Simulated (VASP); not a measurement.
Here is the system:

```xyz
2
Lattice="0.0000 3.3262 3.3262 3.3262 0.0000 3.3262 3.3262 3.3262 0.0000" Properties=species:S:1:pos:R:3 pbc="T T T"
Sn     3.3262     3.3262     0.0000
Sn     1.6631     1.6631     1.6631
```

These are PBE GGA with spin-orbit coupling, VASP's PBE PAW potentials (set 64) (plane waves; VASP) values and carry that method's errors. Settings: 400 eV cut-off, 9×9×9 Γ-centred mesh, Gaussian smearing of 0.050 eV, potentials Sn_d.

What does the run give for the energy per atom (σ→0), band gap (over mesh and band path) with the smallest direct gap where there is one?

| Quantity | Value |
|---|---|
| band gap (over mesh and band path) | none (metal, semimetal or under 0.01 eV) |
| energy per atom (σ→0) | -3.902 eV/atom |

The compound is Sn in the diamond structure, grey tin, stable below 13 °C. It was relaxed first, which changed the volume by +8 %.
